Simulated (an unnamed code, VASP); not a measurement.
# Hf in two plane-wave programs

Aim: how closely do two programs agree when they are given the same cell, functional and k mesh? The cell is taken from a series of runs on this material, whose earlier steps may have relaxed or scaled it; both programs get it as it stands.

Method: plane waves, with VASP 6.6.1 beside it; single point at PBE, in the unnamed code.

## Step 1: Set-up

The structure is orthorhombic, space group Cmcm (No. 63). The conventional cell has a = 3.544 Å, b = 5.012 Å, c = 5.012 Å, α = 90.00°, β = 90.00°, γ = 90.00°. Nearest to Hf lie 6 Hf at 2.83 to 3.07 Å.

## Step 2: unnamed code: single point, PBE

The unnamed code runs on its PAW soft_1 files.

A single point gives forces, pressure and levels at one fixed geometry, so differences don't come from the geometry; what else differs is listed under the comparison.

Contents of input.yaml:

```yaml
crystal:
  lattice:
    - [-1.772003176, 1.772003176, 1.772003176]
    - [1.772003176, -1.772003176, 1.772003176]
    - [3.544006352, 3.544006352, 0.0]
  atoms:
    - { symbol: Hf, position: [-0.1197131231, 0.1197131231, 0.0] }
    - { symbol: Hf, position: [0.6197131231, 0.3802868769, 0.5] }
kpoints:
  mp_grid: { grid: [14, 14, 8] }
hamiltonian:
  xc: pbe
  pseudopotentials: { kind: paw, paw: { folder: soft_1 } }
scf:
  occupations: { method: methfessel_paxton, width: 0.2 }
output:
  forces: true
  stress: true
  eigenvalues: true
```

Command:

```sh
dft run input.yaml --threads 4 --pin off --max-ram 16384MiB --backend cpu --events-out ev --progress --plain --runs-dir out
```

Numbers of over 12 decimals in the logs are rounded to 6 here.

Output:

```text
Engine: dft, aarch64-unknown-linux-gnu
Pseudopotentials: kind: paw
Pseudopotential: Hf, paw, valence charge 26, recommended cutoff 420 eV (normal), soft_1/Hf.paw
Functional definition: PBE
  parameter kappa = 0.804
  parameter beta = 0.066725
  exchange = pbe_x(kappa = kappa, mu = beta*pi^2/3)
  correlation = pbe_c(beta = beta)
Crystal: 2 atoms, lattice volume = 44.513 Å³
Basis set: ecut = 420 eV, 865 PW (Γ), exchange–correlation on 48×48×72 points (8 copies of the dense FFT grid, shifted against one another)
Bands: 32, of which v1, the nominal top of the filled ones, is band 26 counted from 1 (25 counted from 0)
Symmetry: 8 space group operations
Space group: Cmcm (ITA 63), of the structure as read, at distance tolerance 3.5e-5 Å
k-points: 285 of 1568
Non-local potential: Hf, projectors of the file, l = 0: 3, l = 1: 2, l = 2: 2, l = 3: 3
PAW form: soft (Blöchl's): semilocal exchange-correlation on the pseudo side does not see the compensation charge
PAW one-centre angular grid: Hf, 590 points (default); XC on 64 Gauss nodes
Initial density: superposition of atomic densities (chi_scale 0.1, normalization cell)
Initial wavefunctions: pseudopotential atomic-orbital guess
Functional: x = pbe(κ = 0.804, μ = 0.219515), c = pbe(β = 0.066725)
SCF iter   1: F=—  HF=-31443.935819 eV  |F-HF|=—  |Δ(HF+E_count)|=         —  Δρ=3.21e-2  dr2=5.30e-1  ethr=3.10e-3  ⟨swp⟩=5.2  Hψ=30934  notcnv=0
preconditioner: auto → Kerker (q_TF=auto, 2.800 Å⁻¹)  [metal: Δε(μ)=0.006 eV  Ē_g=16.909 eV  σ=0.200 eV  W_gap=0.02  n_scr=18 (ndim 8)  ℏωp=38.6 eV  f_vac=0.000  D(μ)=2.11/eV (n_scr^D=22)]
SCF iter   2: F=—  HF=-31443.826709 eV  |F-HF|=—  |Δ(HF+E_count)|=   1.09e-1  S|Δr|=    0.00e0  Δρ=1.95e-2  dr2=2.00e-1  ethr=1.02e-3  ⟨swp⟩=2.8  Hψ=17659  notcnv=0  defer=54
SCF iter   3: F=—  HF=-31443.794672 eV  |F-HF|=—  |Δ(HF+E_count)|=   3.20e-2  S|Δr|=    0.00e0  Δρ=8.69e-3  dr2=3.98e-2  ethr=3.84e-4  ⟨swp⟩=2.1  Hψ=14064  notcnv=0  defer=55
SCF iter   4: F=—  HF=-31443.759243 eV  |F-HF|=—  |Δ(HF+E_count)|=   3.54e-2  S|Δr|=    0.00e0  Δρ=3.27e-3  dr2=2.46e-3  ethr=7.65e-5  ⟨swp⟩=2.0  Hψ=16491  notcnv=0  defer=55
SCF iter   5: F=—  HF=-31443.760294 eV  |F-HF|=—  |Δ(HF+E_count)|=   1.05e-3  S|Δr|=    0.00e0  Δρ=6.57e-4  dr2=1.67e-4  ethr=4.73e-6  ⟨swp⟩=2.2  Hψ=11951  notcnv=0  defer=55
SCF iter   6: F=—  HF=-31443.760464 eV  |F-HF|=—  |Δ(HF+E_count)|=   1.70e-4  S|Δr|=    0.00e0  Δρ=1.51e-4  dr2=8.53e-6  ethr=3.21e-7  ⟨swp⟩=2.1  Hψ=16549  notcnv=0  defer=55
SCF iter   7: F=—  HF=-31443.760452 eV  |F-HF|=—  |Δ(HF+E_count)|=   1.23e-5  S|Δr|=    0.00e0  Δρ=4.23e-5  dr2=7.26e-7  ethr=1.64e-8  ⟨swp⟩=2.3  Hψ=16669  notcnv=0  defer=105
SCF iter   8: F=-31443.760452 eV  HF=-31443.760452 eV  |F-HF|=2.36e-9  |Δ(HF+E_count)|=   7.84e-9  S|Δr|=    0.00e0  Δρ=1.07e-5  dr2=3.47e-8  ethr=1.92e-10  ⟨swp⟩=10.3  Hψ=52066  notcnv=0
SCF 1 converged in 8 iterations: F = -31443.760452 eV  dr2 = 3.47e-8
  greatest PAW one-centre occupation: 0.998 electrons in one spin orbital (limit 2), on the Hf atom at site 1 (counted from 0), in its partial waves of l = 0
SCF converged after 8 iterations
Stability not checked: this state was not tested for a lower state beside it, because cold or Methfessel-Paxton smearing, or corrected tetrahedra, fill the levels in a way that the test cannot read (fill_not_monotonic; see scf.lower_state_search)
Free energy (F): -31443.760452 eV
Harris-Foulkes:  -31443.760452 eV  (|F-HF|=2.36e-9)
Internal energy: -31443.762422 eV  (E = F + TS)
E sigma→0 (E₀):  -31443.760944 eV
Entropy (-TS):   0.001970 eV (0.985 meV/atom)
Fermi energy:    18.140728 eV
--- Per-component energies (eV) ---
  E_band       = -13.270902
  E_kinetic    = 822.234328
  E_local      = -12716.017299  (includes V_loc(G=0)·N_el)
  E_nonlocal   = 114.143633
  E_hartree    = 6196.043355
  E_xc         = -534.342569
  E_vxc        = -511.193545  (∫ρ·V_xc dr)
  E_paw        = -15391.917480  (= ΣΔE_a)
  E_vpaw       = -114.515987  (= ΣTr[D̂ρ^β])
  E_aug_tail   = 0.000161  (compensation charges beyond the density's cutoff)
  E_ewald      = -9933.906551
  E_smearing   = 0.001970  (= −TS)
  E_closure    = -0.000000  (closes the sum)
  Σ components = -31443.760452   (vs F -31443.760452, Δ=0.00e0)
--- Forces (eV/Å), atoms counted from 1 ---
  atom   1  Hf    -0.98384192     0.98384192     0.00000000
  atom   2  Hf     0.98384192    -0.98384192     0.00000000
  max |Σ_I F_I| component: 0.00e0 eV/Å
--- Stress (GPa, compression-positive) ---
        7.021702      -3.162855       0.000000
       -3.162855       7.021702       0.000000
       -0.000000       0.000000      -7.331466
  P = ⅓ Tr σ = 2.2373 GPa (22.373 kbar)
--- Band table (eV; the first three rows and the last of 285) ---
  k-point 0: bands = [... 22 lower, 10.9083, 14.6956, 18.1184, 18.2801, 19.0278, 19.0552, 21.0259, 21.3425, ... 2 higher]
  k-point 1: bands = [... 22 lower, 11.0577, 14.5921, 18.0429, 18.1852, 18.8943, 18.8991, 20.9365, 21.5311, ... 2 higher]
  k-point 2: bands = [... 22 lower, 11.4879, 14.2612, 17.8829, 17.9817, 18.5020, 18.5946, 20.9229, 21.9977, ... 2 higher]
  k-point 284: bands = [... 22 lower, 14.8478, 14.8478, 17.3305, 17.3305, 19.6227, 19.6227, 20.6379, 20.6379, ... 2 higher]
```

Wall time 4.3 s (4 threads of Arm Neoverse V2, shared host); peak memory 0.55 GiB.

The column dr2 measures how far the density is from self-consistency, as an energy; F and HF (Harris–Foulkes) agree once it is small.

The run ends at a pressure of 2.24 GPa, with forces up to 1.4 eV/Å.

## Step 3: VASP: single point, PBE

The same cell, functional, mesh and smearing now go to VASP, with its own data sets and cutoff.

Lines of VASP's logs that name or quote its potential files are left out.

Contents of INCAR:

```
SYSTEM = Hf
PREC = Accurate
ENCUT = 500
EDIFF = 1E-06
NELM = 120
ISMEAR = 1
SIGMA = 0.2
LREAL = .FALSE.
ALGO = Normal
GGA = PE
NBANDS = 16
LASPH = .TRUE.
LORBIT = 11
LWAVE = .FALSE.
LCHARG = .FALSE.
ISIF = 2
GGA_COMPAT = .FALSE.
KPAR = 2
```

Contents of POSCAR:

```
Hf
1.0
   -1.7720031760      1.7720031760      1.7720031760
    1.7720031760     -1.7720031760      1.7720031760
    3.5440063520      3.5440063520      0.0000000000
Hf
2
Direct
    0.8802868769      0.1197131231      1.0000000000
    0.6197131231      0.3802868769      0.5000000000
```

Contents of KPOINTS:

```
Automatic mesh
0
Gamma
14 14 8
0 0 0
```

Potentials, in the order of the species: Hf_pv (PBE family, release 64).

Command:

```sh
mpirun -np 2 vasp_std
```

Output:

```text
[banner, memory and clock lines left out]
running    2 mpi-ranks, on    1 nodes
 distrk:  each k-point on    1 cores,    2 groups
 distr:  one band on    1 cores,    1 groups

 POSCAR found type information on POSCAR Hf
 POSCAR found :  1 types and       2 ions
 LDA part: xc-table for (Slater+PW92), standard interpolation
 POSCAR, INCAR and KPOINTS ok, starting setup
 FFT: planning ... GRIDC
 FFT: planning ... GRID_SOFT
 FFT: planning ... GRID
 WAVECAR not read
 entering main loop
       N       E                     dE             d eps       ncg     rms          rms(c)
DAV:   1     0.457649082090E+02    0.45765E+02   -0.10732E+04  9120   0.114E+03
DAV:   2    -0.183216897145E+02   -0.64087E+02   -0.62786E+02 12112   0.248E+02
DAV:   3    -0.198039964425E+02   -0.14823E+01   -0.14714E+01 12224   0.259E+01
DAV:   4    -0.198160129143E+02   -0.12016E-01   -0.12014E-01 11504   0.286E+00
DAV:   5    -0.198161803665E+02   -0.16745E-03   -0.16743E-03 12264   0.274E-01    0.579E+01
DAV:   6    -0.193530056630E+02    0.46317E+00   -0.46844E-01 10176   0.451E+00    0.342E+01
DAV:   7    -0.192076436003E+02    0.14536E+00   -0.72407E-01 10680   0.545E+00    0.180E+00
DAV:   8    -0.191977260175E+02    0.99176E-02   -0.54631E-02 10760   0.153E+00    0.176E-01
DAV:   9    -0.191978046911E+02   -0.78674E-04   -0.10612E-03 12528   0.239E-01    0.181E-01
DAV:  10    -0.191977956342E+02    0.90569E-05   -0.74534E-05 10984   0.574E-02    0.175E-01
DAV:  11    -0.191977989503E+02   -0.33161E-05   -0.12209E-05 11160   0.229E-02    0.160E-02
DAV:  12    -0.191977985712E+02    0.37907E-06   -0.34603E-07  7912   0.411E-03
   1 F= -.19197799E+02 E0= -.19198459E+02  d E =0.198177E-02
```

OUTCAR, selected parts (step 3):

```text
ion  position               nearest neighbor table
   1  0.880  0.120  0.000-   2 2.83   2 2.83   2 3.30   2 3.30   2 3.30   2 3.30
   2  0.620  0.380  0.500-   1 2.83   1 2.83   1 3.30   1 3.30   1 3.30   1 3.30

  LATTYP: Found a base centered orthorhombic cell.
 ALAT       =     3.5440063520
 B/A-ratio  =     1.4142135624
 C/A-ratio  =     1.4142135624

 Subroutine GETGRP returns: Found  8 space group operations
 (whereof  4 operations were pure point group operations)

The static configuration has the point symmetry C_2v.
 The point group associated with its full space group is D_2h.

 Found    285 irreducible k-points:

   k-points           NKPTS =    285   k-points in BZ     NKDIM =    285   number of bands    NBANDS=     16

   dimension x,y,z NGX =    24 NGY =   24 NGZ =   40
   dimension x,y,z NGXF=    48 NGYF=   48 NGZF=   80

   ENCUT  =  500.0 eV  36.75 Ry    6.06 a.u.   5.60  5.60  9.14*2*pi/ulx,y,z

   NELECT =      20.0000    total number of electrons

 k-points in reciprocal lattice and weights: Automatic mesh
   0.00000000  0.00000000  0.00000000       0.001
   0.07142857  0.00000000  0.00000000       0.003
   0.14285714  0.00000000  0.00000000       0.003
   0.21428571  0.00000000  0.00000000       0.003
   0.28571429  0.00000000  0.00000000       0.003
   0.35714286  0.00000000  0.00000000       0.003
   0.42857143  0.00000000  0.00000000       0.003
   0.50000000  0.00000000  0.00000000       0.001
   0.07142857  0.07142857  0.00000000       0.001
[...]
-0.42857143  0.42857143  0.50000000       0.001
   0.50000000  0.50000000  0.50000000       0.001

 average (electrostatic) potential at core
       1 -37.3009       2 -37.3009

 E-fermi :   4.8333

 k-point     1 :       0.0000    0.0000    0.0000
  band No.  band energies     occupation
    ...
      5     -25.1380      2.00000
      6     -25.1097      2.00000
      7      -2.4007      2.00000
      8       1.3911      2.00000
      9       4.8159      1.14690
     10       4.9788      0.06161
     11       5.7202     -0.00000
     12       5.7497     -0.00000
     13       7.7257     -0.00000
     14       8.0468     -0.00000
    ...

 k-point     2 :       0.0714    0.0000    0.0000
  band No.  band energies     occupation
    ...
      5     -25.1544      2.00000
      6     -25.1131      2.00000
      7      -2.2607      2.00000
      8       1.5276      2.00000
      9       4.7603      1.57415
     10       5.0060     -0.00917
     11       5.4339     -0.00018
     12       5.8401     -0.00000
     13       7.5425     -0.00000
     14       8.0275     -0.00000
    ...

 k-point     3 :       0.1429    0.0000    0.0000
  band No.  band energies     occupation
    ...
      6     -25.1232      2.00000
      7      -1.8570      2.00000
      8       1.8971      2.00000
      9       4.6106      2.06651
     10       4.7272      1.77294
     11       5.0668     -0.06983
     12       6.1827     -0.00000
     13       7.2320     -0.00000
     14       7.8331     -0.00000
     15       8.0484     -0.00000
    ...

  Total        1.8436020      1.8436020     -2.1313668     -0.9066005     -0.0000000      0.0000000
  in kB       66.3581502     66.3581502    -76.7158845    -32.6319526     -0.0000000      0.0000000
  external PRESSURE =      18.6668053 kB  Pullay stress =       0.0000000 kB

  energy-cutoff  :      500.00
  volume of cell :       44.51
      direct lattice vectors                 reciprocal lattice vectors
    -1.772003176  1.772003176  1.772003176    -0.141083269  0.141083269  0.282166537
     1.772003176 -1.772003176  1.772003176     0.141083269 -0.141083269  0.282166537
     3.544006352  3.544006352  0.000000000     0.141083269  0.141083269  0.000000000

 POSITION                                       TOTAL-FORCE (eV/Angst)
 -----------------------------------------------------------------------------------
     -1.34774      1.34774      1.77200        -0.978744      0.978744      0.000000
      1.34774      2.19627      1.77200         0.978744     -0.978744      0.000000
 -----------------------------------------------------------------------------------
    total drift:                                0.000000     -0.000000      0.000000

  FREE ENERGIE OF THE ION-ELECTRON SYSTEM (eV)
  ---------------------------------------------------
  free  energy   TOTEN  =       -19.1977985712 eV

  energy  without entropy=      -19.1997803384  energy(sigma->0) =      -19.19845916

 total charge
# of ion       s       p       d       tot
------------------------------------------
    1        0.407   6.333   1.655   8.395
    2        0.407   6.333   1.655   8.395
--------------------------------------------------
tot          0.814  12.666   3.310  16.790

[... 3 further parts left out ...]
```

Harder data sets than Hf_pv exist (the GW ones), and pressures, volumes and forces can shift noticeably with them.

## Step 4: Side by side

Known differences besides the PAW data sets themselves: the data sets differ in valence electrons: 52 a cell in the unnamed code, 20 in VASP; the data sets hold 52 valence electrons in the unnamed code (PAW soft_1 files) and 20 in VASP; the cutoff is 420 eV in the unnamed code and 500 eV in VASP. Total energies have different zeros and are not compared.

Both answers:

| quantity | unnamed code | VASP | difference |
| --- | --- | --- | --- |
| pressure (GPa) | 2.24 | 1.87 | +0.37 |

Forces (eV/Å; atoms numbered as in POSCAR):

```
atom       unnamed x, y, z          VASP x, y, z
 Hf1  -0.984, 0.984, 0.000  -0.979, 0.979, 0.000
 Hf2  0.984, -0.984, 0.000  0.979, -0.979, 0.000
```

The forces differ by 4.2 meV/Å r.m.s., which is 0.5 % of the r.m.s. force of 0.80 eV/Å (both taken over all components).

## Step 5: VASP: single point, PBE

A single point gives forces, pressure and levels at one fixed geometry, so differences don't come from the geometry; what else differs is listed under the comparison.

Changes to INCAR since step 3:

```diff
@@ -10,3 +10,3 @@
 GGA = PE
-NBANDS = 16
+NBANDS = 26
 LASPH = .TRUE.
```

Contents of POSCAR:

```
Hf
1.0
   -1.7720031760      1.7720031760      1.7720031760
    0.0000000000     -3.5440063520      3.5440063520
    5.3160095280      1.7720031760      1.7720031760
Hf
4
Direct
    0.0227749675      0.0000000000      0.9951338774
    0.7272250325      0.5000000000      0.2548661226
    0.4772250325      0.0000000000      0.5048661226
    0.2727749675      0.5000000000      0.7451338774
```

Contents of KPOINTS:

```
Automatic mesh
0
Gamma
14 8 8
0 0 0
```

Command:

```sh
mpirun -np 2 vasp_std
```

Output:

```text
[banner, memory and clock lines left out]
running    2 mpi-ranks, on    1 nodes
[...]
LDA part: xc-table for (Slater+PW92), standard interpolation
 POSCAR, INCAR and KPOINTS ok, starting setup
[...]
entering main loop
       N       E                     dE             d eps       ncg     rms          rms(c)
DAV:   1     0.145515427219E+03    0.14552E+03   -0.22026E+04 15376   0.142E+03
DAV:   2    -0.319980659524E+02   -0.17751E+03   -0.17407E+03 17804   0.336E+02
DAV:   3    -0.401675042770E+02   -0.81694E+01   -0.78791E+01 20264   0.439E+01
DAV:   4    -0.403694671004E+02   -0.20196E+00   -0.19961E+00 17992   0.675E+00
[...]
DAV:  12    -0.389978379651E+02    0.10240E-04   -0.11794E-04 18204   0.832E-02    0.203E-01
DAV:  13    -0.389978366279E+02    0.13372E-05   -0.38459E-05 16498   0.352E-02    0.225E-02
DAV:  14    -0.389978365066E+02    0.12128E-06   -0.31417E-06 13768   0.119E-02
   1 F= -.38997837E+02 E0= -.38998740E+02  d E =0.271019E-02
```

From OUTCAR (step 5):

```text
  Total       -0.1746776     -0.0477314     -0.0477314     -0.1733020     -0.0097246     -0.1733021
  in kB       -3.1436517     -0.8590159     -0.8590159     -3.1188951     -0.1750119     -3.1188956
  external PRESSURE =      -1.6205612 kB  Pullay stress =       0.0000000 kB

 POSITION                                       TOTAL-FORCE (eV/Angst)
 -----------------------------------------------------------------------------------
      5.24978      1.80374      1.80374        -0.054224      0.038706      0.038706
      0.06623     -0.03173      3.51227         0.054224     -0.038706     -0.038706
      1.83823      1.74027      1.74027         0.192621     -0.084338     -0.084338
      3.47778      0.03173      3.57574        -0.192621      0.084338      0.084338
 -----------------------------------------------------------------------------------
    total drift:                                0.000000      0.000000      0.000000

  FREE ENERGIE OF THE ION-ELECTRON SYSTEM (eV)
  ---------------------------------------------------
  free  energy   TOTEN  =       -38.9978365066 eV

  energy  without entropy=      -39.0005466985  energy(sigma->0) =      -38.99873990

[... 3 further parts left out ...]
[key lines of the parts left out:]
E-fermi :   4.6074
```

The run ends at a pressure of -0.16 GPa, with forces up to 0.23 eV/Å.

## Step 6: unnamed code: single point, PBE

The same cell, functional, mesh and smearing now go to the unnamed code, which takes its cutoff from its data sets.

The cell is taken from a series of runs on this material, whose earlier steps may have relaxed or scaled it; both programs get it as it stands.

input.yaml, the sections that differ from step 2:

```yaml
crystal:
  lattice:
    - [-1.772003176, 1.772003176, 1.772003176]
    - [0.0, -3.544006352, 3.544006352]
    - [5.316009528, 1.772003176, 1.772003176]
  atoms:
    - { symbol: Hf, position: [0.0227749675, 0.0, -0.0048661226] }
    - { symbol: Hf, position: [0.7272250325, 0.5, 0.2548661226] }
    - { symbol: Hf, position: [0.4772250325, 0.0, 0.5048661226] }
    - { symbol: Hf, position: [0.2727749675, 0.5, 0.7451338774] }
kpoints:
  mp_grid: { grid: [14, 8, 8] }
# hamiltonian, scf, output: as in step 2
```

Command:

```sh
dft run input.yaml --threads 4 --pin off --max-ram 16384MiB --backend cpu --events-out ev --progress --plain --runs-dir out
```

Output:

```text
[...]
Crystal: 4 atoms, lattice volume = 89.025 Å³
Basis set: ecut = 420 eV, 1739 PW (Γ), exchange–correlation on 48×72×80 points (8 copies of the dense FFT grid, shifted against one another)
Bands: 63, of which v1, the nominal top of the filled ones, is band 52 counted from 1 (51 counted from 0)
Symmetry: 4 space group operations
[...]
k-points: 290 of 896
[...]
k-point 0: bands = [... 48 lower, 17.2291, 17.2300, 17.4501, 17.8783, 17.9236, 19.0011, 19.4070, 19.4807, ... 7 higher]
  k-point 1: bands = [... 48 lower, 17.1721, 17.4215, 17.4619, 17.8042, 17.9580, 18.8724, 19.3428, 19.4331, ... 7 higher]
  k-point 2: bands = [... 48 lower, 17.2497, 17.4777, 17.5632, 17.7348, 18.0844, 18.5494, 19.1561, 19.2772, ... 7 higher]
  k-point 289: bands = [... 48 lower, 16.7159, 16.7159, 17.4289, 17.4289, 18.9025, 18.9025, 19.6901, 19.6901, ... 7 higher]
[key lines of the parts left out:]
SCF converged after 9 iterations
Free energy (F): -62888.134278 eV
Fermi energy:    17.917028 eV
P = ⅓ Tr σ = 0.1928 GPa (1.928 kbar)
```

Wall time 28 s (4 threads of Arm Neoverse V2, shared host); peak memory 1.2 GiB.

The run ends at a pressure of 0.19 GPa, with forces up to 0.22 eV/Å.

(Part 1 of 2 ends here.)

[Lines on the potential files, build, host, timing and source positions are cut from VASP's logs without a mark.]

[Logs are printed without paths, hosts, clocks, repeated set-up lines and the standing remarks that a program may print on its own settings, such as how far it seeks lower states.]

[Hosts, paths, dates, database ids (printed as entryN), source tags and the programs' standing remarks are cut or masked in the printed files.]
